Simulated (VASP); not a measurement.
Computed with PBE GGA, VASP's PBE PAW potentials (set 64) (plane waves; VASP 6.6.1).

A VASP calculation is set up with these files.

**POSCAR**
```
C in layer 4 of a Ge(100) film
1.0
  8.1458700000   0.0000000000   0.0000000000
  0.0000000000   8.1458700000   0.0000000000
  0.0000000000   0.0000000000  31.3220000000
Ge C H
43 1 16
Cart
  8.1450485745   8.1437460255   8.4812154991
  2.0401349613   0.0031862579   9.8830515142
  2.0294997012   2.0364553798  11.3319131210
  0.0000646921   2.0369011543  12.7746736657
  0.0013171815   8.1458679195  14.2177246155
  1.9818386720   0.0648041446  15.7378088044
  1.7750540473   2.0363629087  17.3270170109
  0.0011531823   0.2460909840  19.7977473631
  1.9908573296   0.0519309533  21.3719070712
  2.0501989442   2.0368180111  22.8495141961
  8.1450647278   4.0754675428   8.4813203056
  2.0402899690   4.0697896222   9.8829075301
  2.0389853167   6.1095062043  11.3384475667
  0.0004409156   6.1094875812  12.7680380750
  0.0003474222   4.0737986634  14.2169580848
  1.9813338138   4.0099891247  15.7375780114
  2.0241962584   6.1113780095  17.1004329487
  0.0018605134   6.1120369012  18.5432562126
  8.1454753326   3.8298673548  19.7977228098
  1.9914031298   4.0215752408  21.3726199004
  1.9747981770   6.1098138208  22.7659525563
  4.0723542003   0.0013587914   8.4728348125
  6.1043749252   0.0029353797   9.8838076179
  6.1163201732   2.0364941052  11.3321198305
  4.0728980634   2.0347487336  12.7673030447
  4.0722108395   0.0685781758  14.3150167300
  6.1649833179   0.0635112329  15.7374624113
  6.3766017515   2.0371862313  17.3241129822
  4.0817944653   2.0371961456  18.5529702830
  4.0750782590   0.0115042053  19.9864925010
  6.1581433197   0.0510504035  21.3718761877
  6.0966152770   2.0372691953  22.8469953529
  4.0723484265   4.0720082688   8.4727473865
  6.1042442077   4.0700398169   9.8835851471
  6.1064786125   6.1094898042  11.3388977860
  4.0730032779   6.1088803579  12.8469064920
  4.0720366873   4.0044882993  14.3127061499
  6.1649856281   4.0092865173  15.7380148343
  6.1243273557   6.1109140778  17.1030890481
  4.0731741513   6.1099041838  18.5432234655
  4.0756907592   4.0629829430  19.9870161798
  6.1583795263   4.0229649384  21.3727469800
  6.1731831592   6.1090768615  22.7642320170
  0.0003836835   2.0360965428  18.5683665526
  8.1456579516   1.2273870348   7.5267393881
  8.1456929984   6.9188180838   7.5234837888
  3.2667422050   2.0368033966  23.8122403496
  0.8169511188   2.0366191093  23.7897732606
  8.1456933275   5.3003124846   7.5235096451
  8.1456606243   2.8460354491   7.5270171798
  3.2276333488   6.1094809822  23.7053459936
  0.8158942680   6.1094809985  23.8000114483
  4.0729165349   1.2301557134   7.5214167059
  4.0729125622   6.9177063689   7.5222060203
  7.3279226527   2.0366278115  23.7895886488
  4.8809209014   2.0369544642  23.8104202532
  4.0729131951   5.3014058444   7.5221548151
  4.0729151314   2.8431470018   7.5215071858
  7.3292358410   6.1094831645  23.7998698666
  4.9174656520   6.1093611866  23.7043829830
```

### KPOINTS
```
Automatic mesh
0
Gamma
3 3 1
0 0 0
```

### INCAR
```
SYSTEM = C in layer 4 of a Ge(100) film
PREC = Normal
ENCUT = 450
EDIFF = 1E-6
NELM = 100
ALGO = Normal
LREAL = Auto
LASPH = .TRUE.
ISMEAR = 0
SIGMA = 0.05
GGA = PE
LMAXMIX = 4
LWAVE = .FALSE.
LCHARG = .FALSE.
NELMIN = 4
LDIPOL = .TRUE.
IDIPOL = 3
DIPOL = 0.5 0.5 0.5
SYMPREC = 1E-4
LVHAR = .TRUE.
LORBIT = 11
```

POTCAR, in this order: Ge C H (PBE.64 set). Program: vasp_std. Read from the step before: WAVECAR.

What VASP printed:

**OUTCAR**
```
 ion  position               nearest neighbor table
   1  1.000  1.000  0.271-  46 1.55  45 1.56   2 2.48  23 2.48
   2  0.250  0.000  0.316-  22 2.47   1 2.48   3 2.50  13 2.51
   3  0.249  0.250  0.362-   4 2.49   2 2.50  12 2.50  25 2.50
   4  0.000  0.250  0.408-   3 2.49  24 2.49  15 2.50   5 2.50
   5  0.000  1.000  0.454-   4 2.50   6 2.50  27 2.50  14 2.50
   6  0.243  0.008  0.502-   5 2.50  17 2.50  26 2.53   7 2.54
   7  0.218  0.250  0.553-  44 2.17   6 2.54  16 2.54  29 2.61
   8  0.000  0.030  0.632-  44 2.17  31 2.54   9 2.54  18 2.60
   9  0.244  0.006  0.682-  10 2.48  30 2.50  21 2.51   8 2.54
  10  0.252  0.250  0.730-  48 1.55  47 1.55  20 2.47   9 2.48
  11  1.000  0.500  0.271-  49 1.55  50 1.56  12 2.48  34 2.48
  12  0.250  0.500  0.316-  33 2.47  11 2.48   3 2.50  13 2.51
  13  0.250  0.750  0.362-  14 2.49   2 2.51  12 2.51  36 2.53
  14  0.000  0.750  0.408-  13 2.49  35 2.49  15 2.50   5 2.50
  15  0.000  0.500  0.454-   4 2.50  16 2.50  38 2.50  14 2.50
  16  0.243  0.492  0.502-  15 2.50  17 2.51  37 2.53   7 2.54
  17  0.248  0.750  0.546-  18 2.48   6 2.50  16 2.51  40 2.51
  18  0.000  0.750  0.592-  39 2.48  17 2.48   8 2.60  19 2.60
  19  1.000  0.470  0.632-  44 2.17  42 2.54  20 2.55  18 2.60
  20  0.244  0.494  0.682-  10 2.47  41 2.50  21 2.51  19 2.55
  21  0.242  0.750  0.727-  52 1.55  51 1.57  20 2.51   9 2.51
  22  0.500  0.000  0.271-  53 1.55  54 1.55   2 2.47  23 2.47
  23  0.749  0.000  0.316-  22 2.47   1 2.48  24 2.50  35 2.51
  24  0.751  0.250  0.362-   4 2.49  23 2.50  34 2.50  25 2.50
  25  0.500  0.250  0.408-  24 2.50   3 2.50  26 2.50  37 2.50
  26  0.500  0.008  0.457-  25 2.50   6 2.53  27 2.53  36 2.57
  27  0.757  0.008  0.502-   5 2.50  39 2.50  26 2.53  28 2.54
  28  0.783  0.250  0.553-  44 2.16  38 2.54  27 2.54  29 2.60
  29  0.501  0.250  0.592-  30 2.48  41 2.48  28 2.60   7 2.61
  30  0.500  0.001  0.638-  29 2.48  31 2.50   9 2.50  40 2.51
  31  0.756  0.006  0.682-  32 2.47  30 2.50  43 2.51   8 2.54
  32  0.748  0.250  0.729-  55 1.55  56 1.55  42 2.47  31 2.47
  33  0.500  0.500  0.271-  58 1.55  57 1.55  12 2.47  34 2.47
  34  0.749  0.500  0.316-  33 2.47  11 2.48  24 2.50  35 2.51
  35  0.750  0.750  0.362-  14 2.49  23 2.51  34 2.51  36 2.53
  36  0.500  0.750  0.410-  35 2.53  13 2.53  37 2.56  26 2.57
  37  0.500  0.492  0.457-  25 2.50  16 2.53  38 2.53  36 2.56
  38  0.757  0.492  0.502-  15 2.50  39 2.51  37 2.53  28 2.54
  39  0.752  0.750  0.546-  18 2.48  27 2.50  40 2.51  38 2.51
...
```

**OSZICAR**
```
       N       E                     dE             d eps       ncg     rms          rms(c)
DAV:   1    -0.248438103374E+03   -0.24844E+03   -0.12791E-04  1876   0.773E-02    0.127E-02
DAV:   2    -0.248438076286E+03    0.27088E-04   -0.18236E-04  1828   0.124E-01    0.115E-02
DAV:   3    -0.248438039981E+03    0.36305E-04   -0.30301E-05  1604   0.523E-02    0.308E-03
DAV:   4    -0.248438039855E+03    0.12649E-06   -0.16242E-05  1596   0.100E-02    0.218E-03
DAV:   5    -0.248438040318E+03   -0.46277E-06   -0.33201E-06  1116   0.402E-03
   1 F= -.24843804E+03 E0= -.24843413E+03  d E =-.782705E-02
```

**OUTCAR**
```
------------------------ aborting loop because EDIFF is reached ----------------------------------------
  FORCE on cell =-STRESS in cart. coord.  units (eV):
  Direction    XX          YY          ZZ          XY          YZ          ZX
  --------------------------------------------------------------------------------------
  Total        1.4420520     -0.0506661    -11.7679574     -0.0097872     -0.0219471     -0.0201199
  in kB        1.1116474     -0.0390574     -9.0716699     -0.0075448     -0.0169186     -0.0155100
  external PRESSURE =      -2.6663599 kB  Pullay stress =       0.0000000 kB
  volume of cell :     2078.38
      direct lattice vectors                 reciprocal lattice vectors
     8.145870000  0.000000000  0.000000000     0.122761596  0.000000000  0.000000000
     0.000000000  8.145870000  0.000000000     0.000000000  0.122761596  0.000000000
     0.000000000  0.000000000 31.322000000     0.000000000  0.000000000  0.031926441
 POSITION                                       TOTAL-FORCE (eV/Angst)
 -----------------------------------------------------------------------------------
      8.14505      8.14375      8.48122        -0.004679      0.000882     -0.072456
      2.04013      0.00319      9.88305         0.018347     -0.014356      0.078191
      2.02950      2.03646     11.33191         0.020883     -0.000683     -0.004444
      0.00006      2.03690     12.77467         0.001804     -0.000009      0.020011
      0.00132      8.14587     14.21772        -0.004028      0.000373      0.020643
      1.98184      0.06480     15.73781         0.002338     -0.098416      0.015251
      1.77505      2.03636     17.32702        -0.022718      0.010171      0.025027
      0.00115      0.24609     19.79775         0.006288      0.107570      0.085540
      1.99086      0.05193     21.37191         0.088060     -0.008600     -0.072916
      2.05020      2.03682     22.84951        -0.036598     -0.001070     -0.056018
      8.14506      4.07547      8.48132        -0.004260      0.001433     -0.070898
      2.04029      4.06979      9.88291         0.018994      0.015231      0.080469
      2.03899      6.10951     11.33845         0.132381     -0.001023      0.117200
      0.00044      6.10949     12.76804        -0.000662      0.004371      0.001404
      0.00035      4.07380     14.21696        -0.001590      0.001997      0.030421
      1.98133      4.00999     15.73758         0.011055      0.103448      0.016049
      2.02420      6.11138     17.10043         0.015937     -0.009810     -0.045493
      0.00186      6.11204     18.54326         0.007232     -0.006868     -0.088153
      8.14548      3.82987     19.79772         0.019100     -0.104692      0.084588
      1.99140      4.02158     21.37262         0.065869      0.012709     -0.093059
      1.97480      6.10981     22.76595        -0.008896     -0.000612     -0.086675
      4.07235      0.00136      8.47283        -0.002318     -0.005957     -0.074948
      6.10437      0.00294      9.88381        -0.023928     -0.013794      0.076583
      6.11632      2.03649     11.33212        -0.022972     -0.001240     -0.001575
      4.07290      2.03475     12.76730        -0.001092      0.000969      0.093017
      4.07221      0.06858     14.31502         0.033374     -0.044824     -0.023471
      6.16498      0.06351     15.73746        -0.005567     -0.101744      0.009056
      6.37660      2.03719     17.32411         0.058108     -0.006976      0.024858
      4.08179      2.03720     18.55297        -0.028274     -0.012098      0.017678
      4.07508      0.01150     19.98649        -0.018427     -0.080124      0.132165
      6.15814      0.05105     21.37188        -0.088551     -0.002950     -0.065661
      6.09662      2.03727     22.84700         0.046579     -0.005477     -0.065197
      4.07235      4.07201      8.47275        -0.002684     -0.006892     -0.070122
      6.10424      4.07004      9.88359        -0.024279      0.014738      0.079029
      6.10648      6.10949     11.33890        -0.129035      0.000156      0.123213
      4.07300      6.10888     12.84691        -0.003295      0.009210      0.177251
      4.07204      4.00449     14.31271         0.013387      0.028016      0.015100
      6.16499      4.00929     15.73801        -0.010127      0.123775      0.003075
      6.12433      6.11091     17.10309        -0.042312     -0.008339     -0.054729
      4.07317      6.10990     18.54322         0.007419     -0.002708     -0.031182
      4.07569      4.06298     19.98702        -0.011724      0.074337      0.122014
      6.15838      4.02296     21.37275        -0.091142      0.005823     -0.068758
      6.17318      6.10908     22.76423        -0.023408      0.012660     -0.062224
      0.00038      2.03610     18.56837         0.010765      0.012269     -0.013216
      8.14566      1.22739      7.52674        -0.001064     -0.036938      0.050913
      8.14569      6.91882      7.52348        -0.000853      0.034275      0.040998
      3.26674      2.03680     23.81224        -0.002373     -0.000595     -0.025766
      0.81695      2.03662     23.78977        -0.022506      0.000124      0.002060
      8.14569      5.30031      7.52351        -0.000866     -0.034245      0.041319
      8.14566      2.84604      7.52702        -0.001177      0.034559      0.049251
      3.22763      6.10948     23.70535         0.014198      0.001375     -0.228275
      0.81589      6.10948     23.80001        -0.000274      0.000514     -0.057473
      4.07292      1.23016      7.52142        -0.000348     -0.031742      0.028800
      4.07291      6.91771      7.52221        -0.000475      0.035244      0.034437
      7.32792      2.03663     23.78959         0.026624      0.000533      0.001990
      4.88092      2.03695     23.81042        -0.004645      0.000646     -0.027231
      4.07291      5.30141      7.52215        -0.000402     -0.034199      0.033529
      4.07292      2.84315      7.52151        -0.000235      0.030696      0.028139
      7.32924      6.10948     23.79987         0.012728     -0.000548     -0.046070
      4.91747      6.10936     23.70438         0.016314     -0.000571     -0.253258
 -----------------------------------------------------------------------------------
    total drift:                                0.018186      0.013144     -0.226006
  FREE ENERGIE OF THE ION-ELECTRON SYSTEM (eV)
  ---------------------------------------------------
  free  energy   TOTEN  =      -248.4380403175 eV

  energy  without entropy=     -248.4302132634  energy(sigma->0) =     -248.43412679

 total charge

# of ion       s       p       d       tot
------------------------------------------
    1        1.103   1.362   0.080   2.545
    2        1.122   1.233   0.053   2.408
    3        1.128   1.212   0.055   2.395
    4        1.131   1.213   0.055   2.399
    5        1.133   1.207   0.054   2.394
    6        1.137   1.186   0.051   2.375
    7        1.133   1.108   0.063   2.304
    8        1.126   1.115   0.062   2.302
    9        1.125   1.214   0.050   2.389
   10        1.102   1.366   0.081   2.550
   11        1.103   1.362   0.080   2.545
   12        1.122   1.233   0.053   2.408
   13        1.131   1.198   0.053   2.382
   14        1.132   1.209   0.055   2.396
   15        1.133   1.207   0.054   2.395
   16        1.137   1.185   0.051   2.374
   17        1.133   1.208   0.054   2.395
   18        1.140   1.166   0.049   2.355
   19        1.126   1.113   0.061   2.301
   20        1.125   1.214   0.050   2.389
   21        1.103   1.336   0.078   2.517
   22        1.102   1.365   0.081   2.548
   23        1.122   1.233   0.053   2.408
   24        1.128   1.212   0.055   2.395
...
```
(Selected blocks of OUTCAR.)

This is a static run: the electronic loop converged with the atoms held fixed, and forces of up to 0.25 eV/Å remain, so the geometry is not fully relaxed.  At this cut-off the stress carries a Pulay error, which pulls relaxed volumes low.

The cell is a thin slab with vacuum, built from Ge (diamond).
